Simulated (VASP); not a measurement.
# ZrCrAu2O3 (P-6m2) in VASP: relaxation of cell and atoms with PBE

Aim: the relaxation of cell and atoms of ZrCrAu2O3 with PBE.

Everything below comes from runs of VASP 6.6.1. Logs are shortened: lines on timing, memory, paths and dates and some standing lists are left out, and cuts for length are marked.

## (1) The cell of the first run

Symmetry: P-6m2, No. 187, hexagonal system. The conventional cell has a = 4.100 Å, b = 4.100 Å, c = 7.448 Å, α = 90.00°, β = 90.00°, γ = 120.00°. Zr (site symmetry -6m2) has 6 O at 2.45 Å within 3.2 Å. Within 3.1 Å of Cr (site symmetry -6m2) lie 3 O at 2.37 Å and 6 Au at 2.69 Å. Au (site symmetry 3m) has 1 O at 1.28 Å within 1.7 Å. O (site symmetry 3m) has 1 O at 1.27 Å within 1.7 Å. Within 1.7 Å of O (site symmetry -6m2) lie 2 Au at 1.28 Å.

The cell was generated, and may not be a known phase.

## (2) Relaxation of cell and atoms, PBE, collinear spin, ferromagnetic start

INCAR reads:

```
PREC = Accurate ; ENCUT = 600
EDIFF = 1E-6 ; ISMEAR = 0
SIGMA = 0.15 ; LREAL = False
LASPH = True ; NELM = 150
ALGO = Normal ; ISIF = 3
LWAVE = False ; LCHARG = False
ISPIN = 2 ; MAGMOM = 0 3 0 0 0 0 0
LORBIT = 11 ; LMAXMIX = 4
GGA = PE ; IBRION = 2
NSW = 36 ; EDIFFG = -0.08
```

KPOINTS reads:

```
Automatic mesh
0
Gamma
  3 3 2
```

POSCAR reads:

```
ZrCrAu2O3
1.0
    4.0995942100      0.0000000000      0.0000000000
   -2.0497971000      3.5503527300      0.0000000000
    0.0000000000      0.0000000000      7.4479044500
Zr Cr Au O
1 1 2 3
Direct
    0.0000000000      0.0000000000      0.5000000000
    0.6666666700      0.3333333300      0.0000000000
    0.3333333300      0.6666666700      0.1716131400
    0.3333333300      0.6666666700      0.8283868600
    0.3333333300      0.6666666700      0.5852939800
    0.3333333300      0.6666666700      0.4147060200
    0.3333333300      0.6666666700      0.0000000000
```

Potentials or basis: VASP PAW PBE potentials, release 64 (Zr_sv, Cr_pv, Au, O).

On the command line:

```
> cat potpaw_PBE.64/Zr_sv/POTCAR potpaw_PBE.64/Cr_pv/POTCAR potpaw_PBE.64/Au/POTCAR potpaw_PBE.64/O/POTCAR > POTCAR
> mpirun -np 1 vasp_std > vasp.out
```

OUTCAR:

```text
PREC = Accurate
   ENCUT = 600
   EDIFF = 1E-6
   ISMEAR = 0
   LREAL = False
   LASPH = True
   NELM = 150
   ISIF = 3
   ISPIN = 2
   LORBIT = 11
   GGA = PE
   IBRION = 2
   NSW = 36
   EDIFFG = -0.08

 ion  position               nearest neighbor table
   1  0.000  0.000  0.500-   5 2.45   6 2.45   5 2.45   6 2.45   5 2.45   6 2.45   3 3.40   4 3.40
                             3 3.40   4 3.40   3 3.40   4 3.40
   2  0.667  0.333  0.000-   7 2.37   7 2.37   7 2.37   4 2.69   3 2.69   4 2.69   3 2.69   3 2.69
                             4 2.69
   3  0.333  0.667  0.172-   7 1.28   6 1.81   4 2.56   2 2.69   2 2.69   2 2.69   1 3.40   1 3.40
                             1 3.40
   4  0.333  0.667  0.828-   7 1.28   5 1.81   3 2.56   2 2.69   2 2.69   2 2.69   1 3.40   1 3.40
                             1 3.40
   5  0.333  0.667  0.585-   6 1.27   4 1.81   1 2.45   1 2.45   1 2.45
   6  0.333  0.667  0.415-   5 1.27   3 1.81   1 2.45   1 2.45   1 2.45
   7  0.333  0.667  0.000-   3 1.28   4 1.28   2 2.37   2 2.37   2 2.37

 -----------------------------------------------------------------------------
|                                                                             |
|           W    W    AA    RRRRR   N    N  II  N    N   GGGG   !!!           |
|           W    W   A  A   R    R  NN   N  II  NN   N  G    G  !!!           |
|           W    W  A    A  R    R  N N  N  II  N N  N  G       !!!           |
|           W WW W  AAAAAA  RRRRR   N  N N  II  N  N N  G  GGG   !            |
|           WW  WW  A    A  R   R   N   NN  II  N   NN  G    G                |
|           W    W  A    A  R    R  N    N  II  N    N   GGGG   !!!           |
|                                                                             |
|     The distance between some ions is very small. Please check the          |
|     nearest-neighbor list in the OUTCAR file.                               |
|     I HOPE YOU KNOW WHAT YOU ARE DOING!                                     |
|                                                                             |
 -----------------------------------------------------------------------------

  LATTYP: Found a hexagonal cell.
 ALAT       =     4.0995942100
 C/A-ratio  =     1.8167418697

  Lattice vectors:

 A1 = (   4.0995942100,   0.0000000000,   0.0000000000)
 A2 = (  -2.0497971000,   3.5503527300,   0.0000000000)
 A3 = (   0.0000000000,   0.0000000000,   7.4479044500)

Analysis of symmetry for initial positions (statically):
=====================================================================
 Subroutine PRICEL returns:
 Original cell was already a primitive cell.

 Routine SETGRP: Setting up the symmetry group for a
 hexagonal supercell.

 Subroutine GETGRP returns: Found 12 space group operations
 (whereof 12 operations were pure point group operations)
 out of a pool of 24 trial point group operations.

The static configuration has the point symmetry D_3h.

Analysis of symmetry for dynamics (positions and initial velocities):
=====================================================================
 Subroutine PRICEL returns:
 Original cell was already a primitive cell.

 Routine SETGRP: Setting up the symmetry group for a
 hexagonal supercell.

 Subroutine GETGRP returns: Found 12 space group operations
 (whereof 12 operations were pure point group operations)
 out of a pool of 24 trial point group operations.

The dynamic configuration has the point symmetry D_3h.

Analysis of structural, dynamic, and magnetic symmetry:
=====================================================================
 Subroutine PRICEL returns:
 Original cell was already a primitive cell.

 Routine SETGRP: Setting up the symmetry group for a
 hexagonal supercell.

 Subroutine GETGRP returns: Found 12 space group operations
 (whereof 12 operations were pure point group operations)
 out of a pool of 24 trial point group operations.

The overall configuration has the point symmetry D_3h.

 Subroutine INISYM returns: Found 12 space group operations
[... 89 lines left out ...]
   LREAL  =      F    real-space projection
   EDIFFG = -.8E-01   stopping-criterion for IOM
   NSW    =     36    number of steps for IOM
   IBRION =      2    ionic relax: 0-MD 1-quasi-New 2-CG
   NFREE  =      1    steps in history (QN), initial steepest desc. (CG)
   ISIF   =      3    stress and relaxation
   ISYM   =      2    0-nonsym 1-usesym 2-fastsym
   POTIM  = 0.5000    time-step for ionic-motion
   TEBEG  =    0.0;   TEEND  =   0.0 temperature during run
   PSTRESS=    0.0 pullay stress
   NELECT =      64.0000    total number of electrons
   NUPDOWN=      -1.0000    fix difference up-down
   EMIN   =  10.00;   EMAX   =-10.00  energy-range for DOS
   EFERMI =   0.00;   METHOD = LEGACY
   ISMEAR =     0;   SIGMA  =   0.15  broadening in eV -4-tet -1-fermi 0-gaus
   EFERMI_NEDOS =   21; number of points for ismear=-14 and -15
   IALGO  =     38    algorithm
   IMIX   =      4    mixing-type and parameters
     AMIX     =   0.40;   BMIX     =  1.00
     AMIX_MAG =   1.60;   BMIX_MAG =  1.00
  volume/ion in A,a.u.               =      15.49       104.51
  Fermi-wavevector in a.u.,A,eV,Ry     =   1.373365  2.595284 25.662379  1.886132
  Thomas-Fermi vector in A             =   2.498889
   LORBIT       =     11    0 simple, 1 ext, 2 COOP (PROOUT), +10 PAW based schemes
   GGA     = PE    functional components
   LHFCALC =     F    Hartree Fock is set to
   AEXX    =    0.0000 exact exchange contribution
   IVDW    =     0    specifies the selected vdW correction
   LEPSILON=     F    determine dielectric tensor
   LRPA    =     F    only Hartree local field effects (RPA)
 conjugate gradient relaxation of ions
 spin polarized calculation
 Gauss-broadening in eV      SIGMA  =   0.15
  energy-cutoff  :      600.00
  volume of cell :      108.40
 maximum number of plane-waves:      3636
 NGX is ok and might be reduce to    36
   NGX = 17   NGY = 17   NGZ = 29

--------------------------------------- Ionic step        1  -------------------------------------------

 number of electron      63.9999996 magnetization       3.6738655

 Free energy of the ion-electron system (eV)
  ---------------------------------------------------
  ext. energy  EPLUGINS =         0.00000000
  ---------------------------------------------------
  free energy    TOTEN  =         4.90220330 eV

  energy without entropy =        4.97052116  energy(sigma->0) =        4.93636223

------------------------ aborting loop because EDIFF is reached ----------------------------------------

  FORCE on cell =-STRESS in cart. coord.  units (eV):
  Direction    XX          YY          ZZ          XY          YZ          ZX
  --------------------------------------------------------------------------------------
  -------------------------------------------------------------------------------------
  Total        4.5223986      4.5223986    280.5352052      0.0000000      0.0000000      0.0000000
  in kB       66.8394625     66.8394625   4146.2117894      0.0000001      0.0000000      0.0000000
  external PRESSURE =    1426.6302381 kB  Pullay stress =       0.0000000 kB
[... 30 lines left out ...]
 number of electron      63.9999854 magnetization       0.3323749

 number of electron      63.9999925 magnetization      -0.4037075

------------------------ aborting loop EDIFF was not reached (unconverged)  ----------------------------

  FORCE on cell =-STRESS in cart. coord.  units (eV):
  Direction    XX          YY          ZZ          XY          YZ          ZX
  --------------------------------------------------------------------------------------
  -------------------------------------------------------------------------------------
  Total      -64.3908688    -64.3908688   -558.4646759     -0.0000001      0.0000000     -0.0000000
  in kB     -305.1121206   -305.1121204  -2646.2500772     -0.0000005      0.0000000     -0.0000000
  external PRESSURE =   -1085.4914394 kB  Pullay stress =       0.0000000 kB
[... 30 lines left out ...]
 number of electron      63.9999567 magnetization       0.4762810

 number of electron      63.9999640 magnetization      -4.5802565

------------------------ aborting loop EDIFF was not reached (unconverged)  ----------------------------

  FORCE on cell =-STRESS in cart. coord.  units (eV):
  Direction    XX          YY          ZZ          XY          YZ          ZX
  --------------------------------------------------------------------------------------
  -------------------------------------------------------------------------------------
  Total       -4.2130486     -4.2130486   3050.2634711     -0.0000000     -0.0000000      0.0000000
  in kB      -32.8295841    -32.8295841  23768.7456654     -0.0000000     -0.0000000      0.0000000
  external PRESSURE =    7901.0288324 kB  Pullay stress =       0.0000000 kB
[... 1081 lines left out ...]
     39       6.4902      0.00000
     40       6.9164      0.00000

[... ionic steps 4 to 22 ...]

--------------------------------------- Ionic step       23  -------------------------------------------

 number of electron      63.9999986 magnetization       3.8030377

------------------------ aborting loop because EDIFF is reached ----------------------------------------
[... 77 lines left out ...]
--------------------------------------- Ionic step       25  -------------------------------------------

 number of electron      63.9999975 magnetization       3.8621845

 Free energy of the ion-electron system (eV)
  ---------------------------------------------------
  ext. energy  EPLUGINS =         0.00000000
  ---------------------------------------------------
  free energy    TOTEN  =       -47.12098783 eV

  energy without entropy =      -47.08835717  energy(sigma->0) =      -47.10467250

 E-fermi :   7.6620     XC(G=0): -11.3770

 val. band max:        7.6506555811   @ k =   0.3333   0.3333   0.0000
 cond. band min:       7.6850112151   @ k =   0.0000   0.0000   0.5000
 fundamental gap:      0.0343556339
 Fermi energy:         7.6620429942
[... 553 lines left out ...]
  FREE ENERGIE OF THE ION-ELECTRON SYSTEM (eV)
  ---------------------------------------------------
  free  energy   TOTEN  =       -47.1209878293 eV

  energy  without entropy=      -47.0883571665  energy(sigma->0) =      -47.10467250

 reached required accuracy - stopping structural energy minimisation

 total charge

# of ion       s       p       d       tot
------------------------------------------
    1        2.153   6.021   1.551   9.725
    2        0.294   6.292   4.266  10.852
    3        0.532   0.265   8.757   9.554
    4        0.532   0.265   8.757   9.554
    5        1.584   3.464   0.000   5.047
    6        1.584   3.464   0.000   5.047
    7        1.608   3.477   0.000   5.085
--------------------------------------------------
tot          8.288  23.246  23.331  54.864

 magnetization (x)

# of ion       s       p       d       tot
------------------------------------------
    1        0.008   0.016   0.454   0.478
    2        0.042   0.034   2.748   2.823
    3       -0.010   0.003   0.057   0.050
    4       -0.010   0.003   0.057   0.050
    5        0.002  -0.002   0.000  -0.001
    6        0.002  -0.002   0.000  -0.001
    7       -0.001   0.005   0.000   0.004
--------------------------------------------------
tot          0.032   0.056   3.316   3.404
```

Wall time 1.6 h (1 thread of Intel Xeon Platinum 8259CL at 2.50GHz (Skylake/Cascade Lake), shared host); peak memory 0.4 GiB.

Results:

| Quantity | Value |
| --- | --- |
| Free energy | -47.1210 eV |
| Relaxed volume | 14.45 Å³/atom |
| Relaxed cell | a = 3.228 Å, b = 3.228 Å, c = 11.202 Å, α = 90.00°, β = 90.00°, γ = 120.00° |
| Space group after relaxing (to 0.1 Å) | P-6m2 (No. 187) |
| Pressure after relaxing | -0.3 GPa |
| Largest force after relaxing | 0.042 eV/Å |
| Net moment | 3.86 μB per cell |
| Site moments | Zr +0.48; Cr +2.82; Au +0.05; O -0.00, +0.00 (each value once) μB |
| Valence electrons inside the program's atomic spheres | Zr 9.72; Cr 10.85; Au 9.55; O 5.05, 5.08 (each value once) |

Forces on the atoms (eV/Å):
```
Zr   0.000  0.000  0.000
Cr   0.000  0.000  0.000
Au   0.000  0.000  0.021
Au   0.000  0.000 -0.021
O    0.000  0.000  0.042
O    0.000  0.000 -0.042
O    0.000  0.000  0.000
```

Final structure:
```cif
data_structure
_symmetry_space_group_name_H-M 'P 1'
_symmetry_Int_Tables_number 1
_cell_length_a 3.2285
_cell_length_b 3.2285
_cell_length_c 11.2018
_cell_angle_alpha 90.000
_cell_angle_beta 90.000
_cell_angle_gamma 120.000
_cell_volume 101.12
loop_
_atom_site_label
_atom_site_type_symbol
_atom_site_fract_x
_atom_site_fract_y
_atom_site_fract_z
_atom_site_occupancy
Zr1 Zr 0.00000 0.00000 0.50000 1
Cr1 Cr 0.66667 0.33333 0.00000 1
Au1 Au 0.33333 0.66667 0.79476 1
Au2 Au 0.33333 0.66667 0.20524 1
O1 O 0.33333 0.66667 0.60556 1
O2 O 0.33333 0.66667 0.39444 1
O3 O 0.33333 0.66667 0.00000 1
```

Caveat: the k points lie up to 0.75 Å⁻¹ apart in the final cell; a cell axis changed by over 15 % at a fixed basis, so the end point is rough; spin-orbit coupling is left out, which moves the levels of the heavy elements; a cell with one magnetic atom can't hold antiferromagnetic order, which such compounds often take; the relaxation stopped at a loose force limit of 0.08 eV/Å, so its end isn't a converged minimum.
